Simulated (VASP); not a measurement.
Computed with PBE GGA, VASP's PBE PAW potentials (set 64) (plane waves; VASP).

The input files of a VASP run:

**POSCAR**
```
CGe63
1
   11.5673955220     0.0000000000     0.0000000000
    0.0000000000    11.5673955220    -0.0000000000
   -0.0000000000    -0.0000000000    11.5673955220
Ge C
63 1
Direct
  0.5000000000   0.0000000000   0.0000000000
  0.6250000000   0.1250000000   0.1250000000
  0.7500000000   0.2500000000   0.0000000000
  0.8750000000   0.3750000000   0.1250000000
  0.7500000000   0.0000000000   0.2500000000
  0.8750000000   0.1250000000   0.3750000000
  0.0000000000   0.0000000000   0.0000000000
  0.1250000000   0.1250000000   0.1250000000
  0.2500000000   0.2500000000   0.0000000000
  0.3750000000   0.3750000000   0.1250000000
  0.5000000000   0.5000000000   0.0000000000
  0.6250000000   0.6250000000   0.1250000000
  0.7500000000   0.7500000000   0.0000000000
  0.8750000000   0.8750000000   0.1250000000
  0.2500000000   0.0000000000   0.2500000000
  0.3750000000   0.1250000000   0.3750000000
  0.5000000000   0.2500000000   0.2500000000
  0.6207430000   0.3718150000   0.3762840000
  0.7500000000   0.5000000000   0.2500000000
  0.8750000000   0.6250000000   0.3750000000
  0.5000000000   0.0000000000   0.5000000000
  0.6250000000   0.1250000000   0.6250000000
  0.7500000000   0.2500000000   0.5000000000
  0.8750000000   0.3750000000   0.6250000000
  0.7500000000   0.0000000000   0.7500000000
  0.8750000000   0.1250000000   0.8750000000
  0.0000000000   0.5000000000   0.0000000000
  0.1250000000   0.6250000000   0.1250000000
  0.2500000000   0.7500000000   0.0000000000
  0.3750000000   0.8750000000   0.1250000000
  0.0000000000   0.2500000000   0.2500000000
  0.1250000000   0.3750000000   0.3750000000
  0.2500000000   0.5000000000   0.2500000000
  0.3708940000   0.6223350000   0.3729050000
  0.5000000000   0.7500000000   0.2500000000
  0.6250000000   0.8750000000   0.3750000000
  0.0000000000   0.0000000000   0.5000000000
  0.1250000000   0.1250000000   0.6250000000
  0.2500000000   0.2500000000   0.5000000000
  0.3781330000   0.3706750000   0.6216830000
  0.6275250000   0.6223660000   0.6244890000
  0.7500000000   0.7500000000   0.5000000000
  0.8750000000   0.8750000000   0.6250000000
  0.2500000000   0.0000000000   0.7500000000
  0.3750000000   0.1250000000   0.8750000000
  0.5000000000   0.2500000000   0.7500000000
  0.6250000000   0.3750000000   0.8750000000
  0.7500000000   0.5000000000   0.7500000000
  0.8750000000   0.6250000000   0.8750000000
  0.0000000000   0.7500000000   0.2500000000
  0.1250000000   0.8750000000   0.3750000000
  0.0000000000   0.5000000000   0.5000000000
  0.1250000000   0.6250000000   0.6250000000
  0.2500000000   0.7500000000   0.5000000000
  0.3750000000   0.8750000000   0.6250000000
  0.0000000000   0.2500000000   0.7500000000
  0.1250000000   0.3750000000   0.8750000000
  0.2500000000   0.5000000000   0.7500000000
  0.3750000000   0.6250000000   0.8750000000
  0.5000000000   0.7500000000   0.7500000000
  0.6250000000   0.8750000000   0.8750000000
  0.0000000000   0.7500000000   0.7500000000
  0.1250000000   0.8750000000   0.8750000000
  0.4981520000   0.5003520000   0.4965900000
```

### INCAR
```
SYSTEM = CGe63
PREC = Normal
ENCUT = 400
EDIFF = 1E-5
NELM = 100
ALGO = Fast
LREAL = Auto
LASPH = .TRUE.
ISMEAR = 0
SIGMA = 0.05
GGA = PE
LMAXMIX = 4
LWAVE = .TRUE.
LCHARG = .FALSE.
NELMIN = 4
ISYM = 0
IBRION = 2
ISIF = 2
NSW = 60
EDIFFG = -0.03
```

File KPOINTS:
```
Automatic mesh
0
Gamma
1 1 1
0 0 0
```

POTCAR, in this order: Ge C (PBE.64 set). Program: vasp_gam.

Output

OSZICAR:
```
...
RMM:   7    -0.280961585191E+03   -0.67869E-05   -0.13274E-04   312   0.170E-02    0.730E-03
RMM:   8    -0.280961585274E+03   -0.83383E-07   -0.27043E-05   210   0.849E-03
   2 F= -.28096159E+03 E0= -.28091700E+03  d E =-.641964E+00
       N       E                     dE             d eps       ncg     rms          rms(c)
DAV:   1    -0.281256388955E+03   -0.29480E+00   -0.39428E+01   322   0.111E+01    0.223E+00
RMM:   2    -0.281548282325E+03   -0.29189E+00   -0.37606E+00   324   0.314E+00    0.100E+00
RMM:   3    -0.281599015072E+03   -0.50733E-01   -0.63824E-01   358   0.123E+00    0.649E-01
RMM:   4    -0.281596695973E+03    0.23191E-02   -0.73144E-02   330   0.442E-01    0.237E-01
RMM:   5    -0.281597296164E+03   -0.60019E-03   -0.16113E-02   346   0.201E-01    0.151E-01
RMM:   6    -0.281597599364E+03   -0.30320E-03   -0.61663E-03   342   0.108E-01    0.708E-02
RMM:   7    -0.281597641941E+03   -0.42577E-04   -0.21260E-03   334   0.615E-02    0.464E-02
RMM:   8    -0.281597585965E+03    0.55976E-04   -0.33818E-04   327   0.286E-02    0.177E-02
RMM:   9    -0.281597597541E+03   -0.11577E-04   -0.21155E-04   291   0.163E-02    0.789E-03
RMM:  10    -0.281597594903E+03    0.26380E-05   -0.28633E-05   220   0.779E-03
   3 F= -.28159759E+03 E0= -.28154600E+03  d E =-.127797E+01
       N       E                     dE             d eps       ncg     rms          rms(c)
DAV:   1    -0.281824443184E+03   -0.22685E+00   -0.12961E+01   348   0.681E+00    0.125E+00
RMM:   2    -0.281919017347E+03   -0.94574E-01   -0.11124E+00   322   0.184E+00    0.567E-01
RMM:   3    -0.281932072516E+03   -0.13055E-01   -0.17468E-01   353   0.720E-01    0.362E-01
RMM:   4    -0.281931389800E+03    0.68272E-03   -0.34277E-02   330   0.290E-01    0.134E-01
RMM:   5    -0.281930931556E+03    0.45824E-03   -0.47510E-03   341   0.123E-01    0.938E-02
RMM:   6    -0.281931044927E+03   -0.11337E-03   -0.49028E-03   340   0.800E-02    0.765E-02
RMM:   7    -0.281930806821E+03    0.23811E-03   -0.14434E-03   323   0.460E-02    0.164E-02
RMM:   8    -0.281930826002E+03   -0.19180E-04   -0.25055E-04   306   0.227E-02    0.183E-02
RMM:   9    -0.281930815612E+03    0.10390E-04   -0.33171E-05   220   0.868E-03    0.965E-03
RMM:  10    -0.281930816319E+03   -0.70687E-06   -0.49486E-05   221   0.679E-03
   4 F= -.28193082E+03 E0= -.28187297E+03  d E =-.333221E+00
       N       E                     dE             d eps       ncg     rms          rms(c)
DAV:   1    -0.281942568821E+03   -0.11753E-01   -0.15786E+00   364   0.238E+00    0.447E-01
RMM:   2    -0.281954448069E+03   -0.11879E-01   -0.13960E-01   322   0.654E-01    0.208E-01
RMM:   3    -0.281955798493E+03   -0.13504E-02   -0.20275E-02   352   0.253E-01    0.123E-01
RMM:   4    -0.281955798671E+03   -0.17826E-06   -0.42128E-03   328   0.102E-01    0.439E-02
RMM:   5    -0.281955761463E+03    0.37209E-04   -0.62455E-04   345   0.422E-02    0.310E-02
RMM:   6    -0.281955781672E+03   -0.20210E-04   -0.45285E-04   325   0.259E-02    0.264E-02
RMM:   7    -0.281955753176E+03    0.28496E-04   -0.14611E-04   256   0.149E-02    0.456E-03
RMM:   8    -0.281955755583E+03   -0.24066E-05   -0.24232E-05   229   0.723E-03
   5 F= -.28195576E+03 E0= -.28189631E+03  d E =-.358161E+00
       N       E                     dE             d eps       ncg     rms          rms(c)
DAV:   1    -0.282046946357E+03   -0.91193E-01   -0.36986E+00   324   0.357E+00    0.686E-01
RMM:   2    -0.282071775463E+03   -0.24829E-01   -0.29707E-01   322   0.973E-01    0.254E-01
RMM:   3    -0.282075835485E+03   -0.40600E-02   -0.44094E-02   344   0.376E-01    0.134E-01
RMM:   4    -0.282076037241E+03   -0.20176E-03   -0.59894E-03   337   0.137E-01    0.555E-02
RMM:   5    -0.282076161105E+03   -0.12386E-03   -0.12415E-03   356   0.592E-02    0.316E-02
RMM:   6    -0.282076185230E+03   -0.24125E-04   -0.32803E-04   330   0.285E-02    0.159E-02
RMM:   7    -0.282076179367E+03    0.58622E-05   -0.83725E-05   275   0.155E-02
   6 F= -.28207618E+03 E0= -.28202118E+03  d E =-.120424E+00
       N       E                     dE             d eps       ncg     rms          rms(c)
DAV:   1    -0.282082088533E+03   -0.59033E-02   -0.52731E-01   356   0.136E+00    0.260E-01
RMM:   2    -0.282085730554E+03   -0.36420E-02   -0.43214E-02   322   0.371E-01    0.959E-02
RMM:   3    -0.282086324005E+03   -0.59345E-03   -0.63370E-03   342   0.144E-01    0.498E-02
RMM:   4    -0.282086375633E+03   -0.51627E-04   -0.10266E-03   338   0.538E-02    0.206E-02
RMM:   5    -0.282086391735E+03   -0.16103E-04   -0.16548E-04   326   0.220E-02    0.129E-02
RMM:   6    -0.282086394990E+03   -0.32548E-05   -0.33374E-05   212   0.103E-02
   7 F= -.28208639E+03 E0= -.28203363E+03  d E =-.130639E+00
       N       E                     dE             d eps       ncg     rms          rms(c)
DAV:   1    -0.282107255017E+03   -0.20863E-01   -0.99586E-01   340   0.194E+00    0.389E-01
RMM:   2    -0.282112471527E+03   -0.52165E-02   -0.70802E-02   322   0.484E-01    0.148E-01
RMM:   3    -0.282113313948E+03   -0.84242E-03   -0.10681E-02   339   0.189E-01    0.650E-02
RMM:   4    -0.282113427346E+03   -0.11340E-03   -0.16024E-03   340   0.710E-02    0.285E-02
RMM:   5    -0.282113454437E+03   -0.27091E-04   -0.28677E-04   349   0.296E-02    0.157E-02
RMM:   6    -0.282113457666E+03   -0.32287E-05   -0.48026E-05   217   0.130E-02
   8 F= -.28211346E+03 E0= -.28206675E+03  d E =-.270627E-01
       N       E                     dE             d eps       ncg     rms          rms(c)
DAV:   1    -0.282115364462E+03   -0.19100E-02   -0.20442E-01   356   0.881E-01    0.174E-01
RMM:   2    -0.282116529321E+03   -0.11649E-02   -0.14695E-02   322   0.220E-01    0.658E-02
RMM:   3    -0.282116731353E+03   -0.20203E-03   -0.22438E-03   341   0.863E-02    0.303E-02
RMM:   4    -0.282116757459E+03   -0.26106E-04   -0.33242E-04   339   0.324E-02    0.127E-02
RMM:   5    -0.282116763631E+03   -0.61718E-05   -0.58545E-05   241   0.135E-02
   9 F= -.28211676E+03 E0= -.28207282E+03  d E =-.303686E-01
       N       E                     dE             d eps       ncg     rms          rms(c)
DAV:   1    -0.282125216342E+03   -0.84589E-02   -0.70136E-01   348   0.158E+00    0.359E-01
RMM:   2    -0.282128739107E+03   -0.35228E-02   -0.49250E-02   322   0.404E-01    0.163E-01
RMM:   3    -0.282129131614E+03   -0.39251E-03   -0.72794E-03   333   0.158E-01    0.643E-02
RMM:   4    -0.282129212066E+03   -0.80452E-04   -0.11126E-03   338   0.608E-02    0.249E-02
RMM:   5    -0.282129234579E+03   -0.22512E-04   -0.22283E-04   340   0.260E-02    0.109E-02
RMM:   6    -0.282129238081E+03   -0.35020E-05   -0.35179E-05   218   0.105E-02
  10 F= -.28212924E+03 E0= -.28209190E+03  d E =-.124744E-01
       N       E                     dE             d eps       ncg     rms          rms(c)
DAV:   1    -0.282129426000E+03   -0.19142E-03   -0.15008E-02   364   0.234E-01    0.502E-02
RMM:   2    -0.282129515712E+03   -0.89711E-04   -0.10989E-03   322   0.601E-02    0.222E-02
RMM:   3    -0.282129531762E+03   -0.16050E-04   -0.16834E-04   331   0.237E-02    0.960E-03
RMM:   4    -0.282129535238E+03   -0.34758E-05   -0.23823E-05   212   0.907E-03
  11 F= -.28212954E+03 E0= -.28209323E+03  d E =-.127716E-01
       N       E                     dE             d eps       ncg     rms          rms(c)
DAV:   1    -0.282131930808E+03   -0.23990E-02   -0.15258E-01   340   0.755E-01    0.141E-01
RMM:   2    -0.282132859434E+03   -0.92863E-03   -0.11374E-02   322   0.190E-01    0.504E-02
RMM:   3    -0.282133011200E+03   -0.15177E-03   -0.16441E-03   332   0.742E-02    0.247E-02
RMM:   4    -0.282133030716E+03   -0.19516E-04   -0.25438E-04   334   0.279E-02    0.106E-02
RMM:   5    -0.282133035801E+03   -0.50856E-05   -0.49618E-05   236   0.120E-02
  12 F= -.28213304E+03 E0= -.28209708E+03  d E =-.350056E-02
```

### OUTCAR
```
------------------------ aborting loop because EDIFF is reached ----------------------------------------
  FORCE on cell =-STRESS in cart. coord.  units (eV):
  Direction    XX          YY          ZZ          XY          YZ          ZX
  --------------------------------------------------------------------------------------
  Total        7.3329955      6.8010748      7.3336518     -6.1980003     -6.2074178      7.5071771
  in kB        7.5907597      7.0401413      7.5914391     -6.4158680     -6.4256165      7.7710640
  external PRESSURE =       7.4074467 kB  Pullay stress =       0.0000000 kB
  volume of cell :     1547.77
      direct lattice vectors                 reciprocal lattice vectors
    11.567395522  0.000000000  0.000000000     0.086449884  0.000000000  0.000000000
     0.000000000 11.567395522  0.000000000     0.000000000  0.086449884  0.000000000
     0.000000000  0.000000000 11.567395522     0.000000000  0.000000000  0.086449884
 POSITION                                       TOTAL-FORCE (eV/Angst)
 -----------------------------------------------------------------------------------
      5.77885      0.00393     11.55732        -0.003832     -0.003971      0.001641
      7.22135      1.47240      1.49034        -0.007844      0.007587     -0.000841
      8.66388      2.90322     11.56476        -0.001855     -0.009750      0.002499
     10.08868      4.34212      1.49266         0.004214      0.013694     -0.005676
      8.66211      0.01444      2.88351         0.003643     -0.000763     -0.007879
     10.08758      1.47464      4.36073        -0.005396      0.009493      0.014411
     11.55884      0.01100     11.55852        -0.008091      0.001778     -0.010448
      1.45425      1.43543      1.45450         0.010792      0.015501      0.010297
      2.88278      2.90251     11.54935        -0.006431     -0.008592     -0.002821
      4.34205      4.32172      1.46153        -0.002027      0.006576      0.000106
      5.77418      5.79582     11.55879        -0.004379     -0.008535      0.001766
      7.24139      7.22206      1.46726         0.000214      0.007443     -0.004920
      8.66247      8.68339     11.55338         0.010084      0.002684     -0.005018
     10.13086     10.11205      1.45376        -0.013815     -0.011854      0.009782
      2.88402     11.56428      2.88408         0.000831     -0.004575      0.000696
      4.34119      1.44071      4.34098         0.000115      0.007779     -0.000637
      5.77754      2.96983      2.95442        -0.003012     -0.018228     -0.013041
      7.01869      4.53673      4.55751         0.007555      0.013081      0.008269
      8.59199      5.78405      2.95833         0.010886     -0.003393     -0.007672
     10.11792      7.21975      4.34341         0.013104      0.010522     -0.002690
      5.77370      0.00881      5.77420        -0.000735     -0.007487     -0.005170
      7.24445      1.44483      7.24361        -0.003541     -0.004766     -0.000734
      8.58731      2.97802      5.77729         0.005870     -0.013282      0.013905
     10.11786      4.32305      7.23969         0.012816      0.003377      0.007077
      8.66697      0.00064      8.66586         0.002796     -0.008599      0.002441
     10.12819      1.43855     10.12796        -0.003198      0.004664     -0.002280
     11.55760      5.78708     11.55668         0.006164     -0.004097      0.005167
      1.49156      7.20964      1.48922         0.003980     -0.005240      0.001302
      2.88859      8.67868     11.56228        -0.005571     -0.004603      0.005192
      4.35381     10.07036      1.49106         0.006699      0.002973     -0.004690
     11.54970      2.90285      2.88333        -0.002529     -0.010040     -0.006124
      1.46218      4.32140      4.34306         0.003762      0.005849     -0.001594
      2.95627      5.79580      2.95637        -0.019039     -0.009127     -0.018058
      4.55371      7.00251      4.55473         0.009073      0.011904      0.007699
      5.76446      8.60739      2.95972         0.003070      0.004178     -0.011887
      7.24067     10.09849      4.34314         0.003684      0.009695      0.003338
     11.55774      0.00572      5.77920         0.001905     -0.000691     -0.004439
      1.49202      1.47291      7.22196        -0.001602      0.004906     -0.007247
      2.95636      2.97017      5.77833        -0.015802     -0.017852     -0.003443
      4.56124      4.53566      7.01884         0.001188      0.018493      0.005446
      7.02245      6.99885      7.01835        -0.001367      0.011773      0.004590
      8.59457      8.60924      5.78230         0.004043      0.003397     -0.006643
     10.09089     10.07098      7.22382        -0.001541      0.006116     -0.009565
      2.88450      0.01388      8.66262        -0.007603      0.001500      0.001543
      4.36126      1.47395     10.08847         0.011907      0.012442     -0.008478
      5.77932      2.97714      8.58883         0.014496     -0.014270      0.006485
      7.24118      4.32414     10.11812         0.003500     -0.000332      0.013722
      8.58846      5.78890      8.58742         0.007530     -0.016240      0.006837
     10.08831      7.20627     10.08850        -0.008413     -0.013342     -0.008819
     11.56557      8.67959      2.88518         0.004748     -0.003955     -0.000861
      1.49055     10.07110      4.35423        -0.002027      0.001985      0.005834
     11.55887      5.79588      5.77410         0.004036     -0.010628     -0.004121
      1.46729      7.22116      7.24239        -0.005506      0.007026     -0.001560
      2.95836      8.60748      5.76563        -0.011122      0.006122      0.001671
      4.34394     10.09754      7.24073        -0.001514      0.010967      0.002325
     11.56459      2.90273      8.66325         0.003661     -0.007900     -0.004293
      1.49294      4.34191     10.08760        -0.004795      0.013672      0.004361
      2.96024      5.78301      8.59087        -0.006608     -0.005174      0.010872
      4.34595      7.21960     10.11506         0.002162      0.006114      0.013441
      5.78553      8.60784      8.59075        -0.008683      0.002752      0.008679
      7.22409     10.07063     10.08905        -0.010239      0.006351     -0.000073
     11.55368      8.68316      8.66313        -0.004601      0.002535      0.009051
      1.45458     10.11171     10.13089         0.008252     -0.010845     -0.013344
      5.77149      5.79106      5.77015        -0.004063     -0.016798     -0.005382
 -----------------------------------------------------------------------------------
    total drift:                               -0.141568      0.079378     -0.159221
  FREE ENERGIE OF THE ION-ELECTRON SYSTEM (eV)
  ---------------------------------------------------
  free  energy   TOTEN  =      -282.1330358012 eV

  energy  without entropy=     -282.0611225456  energy(sigma->0) =     -282.09707917

 reached required accuracy - stopping structural energy minimisation
```
(Selected blocks of OUTCAR.)

File CONTCAR:
```
CGe63
   1.00000000000000
    11.5673955220000000    0.0000000000000000    0.0000000000000000
     0.0000000000000000   11.5673955220000000    0.0000000000000000
     0.0000000000000000    0.0000000000000000   11.5673955220000000
  Ge              C
    63     1
Direct
     0.4995810473720592    0.0003395969308723    0.9991290416643763
     0.6242850673969568    0.1272890258554754    0.1288397750230650
     0.7489910952816812    0.2509833143173781    0.9997721610914228
     0.8721651110399309    0.3753754831201123    0.1290406113596508
     0.7488380368681498    0.0012483308352087    0.2492793669668278
     0.8720703932186943    0.1274823580583701    0.3769846094184900
     0.9992605268351602    0.0009510148831195    0.9992330629158631
     0.1257200669945607    0.1240923743295230    0.1257412116523664
     0.2492161614386974    0.2509215226112478    0.9984396562488885
     0.3753697067283736    0.3736119439164793    0.1263487830367269
     0.4991776043196857    0.5010477240018185    0.9992558642989983
     0.6260172932014596    0.6243461048173400    0.1268443531720608
     0.7488692549318919    0.7506782155561070    0.9987884883271073
     0.8758112752110662    0.8741855406184329    0.1256775189557972
     0.2493233793058251    0.9997307034205551    0.2493286731387950
     0.3752950485574620    0.1245490402454729    0.3752773723468761
     0.4994675008350389    0.2567417606535972    0.2554091349771745
     0.6067652550762803    0.3921993925616515    0.3939966373324376
     0.7427768141958800    0.5000305672859817    0.2557473395406871
     0.8746927227961668    0.6241468561026968    0.3754876975579450
     0.4991355895655932    0.0007613176394916    0.4991792919676616
     0.6262816112050615    0.1249052230518994    0.6262094070455561
     0.7423721153754408    0.2574496267830884    0.4994463494374574
     0.8746874620240414    0.3737272159477782    0.6258701974036214
     0.7492587199809966    0.0000549460349410    0.7491622466060791
     0.8755807062786037    0.1243626145339057    0.8755613494065573
     0.9991530113929183    0.5002927089023752    0.9990733970610212
     0.1289451368277249    0.6232723171972786    0.1287428912283675
     0.2497180892319123    0.7502706206439094    0.9995578646975404
     0.3763862542147637    0.8705816243822763    0.1289015625357310
     0.9984701862123427    0.2509511987566169    0.2492634818677346
     0.1264050690412936    0.3735843189391548    0.3754567469110145
     0.2555694529135605    0.5010463813167558    0.2555779709921747
     0.3936674870361911    0.6053662179535806    0.3937559588486917
     0.4983371719948502    0.7441075318786943    0.2558672975638574
     0.6259547053799818    0.8730133065097564    0.3754641793238943
     0.9991655424083999    0.0004942801583616    0.4996113004729155
     0.1289847588488399    0.1273333292128620    0.6243372980758549
     0.2555770341236255    0.2567705494681773    0.4995358620550241
     0.3943185711963004    0.3921070353175110    0.6067774927501427
     0.6070901490028641    0.6050496340179907    0.6067356924955575
     0.7429992321010011    0.7442677859887866    0.4998792962642397
     0.8723566489008728    0.8706352388343160    0.6244982515570163
     0.2493646994618460    0.0012000720216496    0.7488823707030070
     0.3770300887683791    0.1274225319951897    0.8721467803381001
     0.4996212042661220    0.2573736356267178    0.7425034183039286
     0.6259992327461590    0.3738212713741780    0.8747104239905594
     0.7424710684365170    0.5004501138325473    0.7423810687145629
     0.8721335306820609    0.6229810816710418    0.8721499636352287
     0.9998422617975319    0.7503491904076709    0.2494237384898479
     0.1288579821439767    0.8706452007895378    0.3764226295801003
     0.9992625413467109    0.5010535592402870    0.4991704161242316
     0.1268466622602017    0.6242688238547105    0.6261041163072405
     0.2557494527880689    0.7441153219978383    0.4984383484693743
     0.3755327855782399    0.8729313689610283    0.6259600418481863
     0.9997577747033430    0.2509406245873961    0.7489368666232655
     0.1290644447700375    0.3753577643674572    0.8720721725219516
     0.2559120772981691    0.4999408756980063    0.7426800564835768
     0.3757067056818151    0.6241332836075912    0.8744454726415636
     0.5001582925603607    0.7441468873235619    0.7426696188894021
     0.6245214866846248    0.8706044282804302    0.8721969006188279
     0.9988142009324511    0.7506583015023826    0.7489267962197467
     0.1257481360880923    0.8741565505767314    0.8758139952009766
     0.4989443041430832    0.5006362186930923    0.4988290587030478
```

At this cut-off the stress carries a Pulay error, which pulls relaxed volumes low. The supercell is sampled at Γ alone, which is coarse: total energies, pressure and levels can be off, energies of defects by several tenths of an eV.

The cell is a supercell with a defect, built from Ge (diamond): C_Ge. The run is not spin-polarised, so no state with unpaired spins was tried.
